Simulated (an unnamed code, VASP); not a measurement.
**One calculation of ZnCuCl6, two programs**

```
CELL_PARAMETERS angstrom
3.10059 5.37037 0.00000
-3.10059 5.37037 0.00000
0.00000 -3.58024 5.61399
ATOMIC_POSITIONS crystal
Cu 0.50000 0.50000 0.50000
Cl 0.23900 0.61900 0.76000
Cl 0.90200 0.23900 0.76000
Cl 0.61900 0.90200 0.76000
Cl 0.76100 0.38100 0.24000
Cl 0.09800 0.76100 0.24000
Cl 0.38100 0.09800 0.24000
Zn 0.00000 0.00000 0.00000
```

The cell was built by a generator and needn't be a form met in nature.

Alike in both runs: task single point; functional PBEsol; dispersion D3(BJ); k mesh 4 × 4 × 4; no spin polarisation.

```csv
,VASP,unnamed code
version,VASP 6.6.1,unnamed code
potentials or method,"VASP PAW PBE potentials, release 64 (Cu, Cl, Zn)",PAW plane waves
plane-wave cutoff (eV),520,420
occupations,"fermi-dirac, width 0.1 eV",fermi-dirac
valence electrons in the cell,65,73
```

The unnamed code gave:

```
gap on the k mesh at the Fermi level (eV)       : none
pressure (GPa)                                  : -4.4
largest component of the traceless stress (GPa) : 0.68
rms of the force components (eV/Å)              : 0.517
dispersion energy (meV/atom)                    : -167.6
```

**Question.** What did VASP give for the same quantities?

**Answer.** gap on the k mesh at the Fermi level (eV): none; pressure (GPa): -4.3; largest component of the traceless stress (GPa): 0.68; rms of the force components (eV/Å): 0.518; dispersion energy (meV/atom): -167.6.

Atom by atom the forces differ by 0.005 eV/Å (rms over components). A gap of «none» marks a metal or a gap that the smearing closes. The two sets of potentials don't hold the same shells in valence. The unnamed code warned: «structure_snapped_to_symmetry».

Caveats: the PAW data sets were made with another functional, which shifts forces and pressure a little (VASP); an odd number of electrons without spin polarisation forces a metal; a magnetic or distorted state may lie lower; the run has no spin polarisation; semilocal functionals often make such compounds metallic where correlation or magnetic order opens a gap, which also shifts bond lengths; pairwise dispersion overbinds metals, which lowers pressure and volume. With open d or f shells a metallic result of PBEsol can be an artefact of self-interaction; +U or a hybrid may open a gap.

Cost of the runs:

- unnamed code: 16 s of wall time on 1 thread of an Arm Neoverse N1, started by `dft run input.yaml --threads 1 --pin off --max-ram 2560MiB --backend cpu --events-out ev --progress --plain --runs-dir out`.

Each time is that of a single run on a shared host, so it is rough. A run may also have computed things that aren't shown. The unnamed code was a development build.
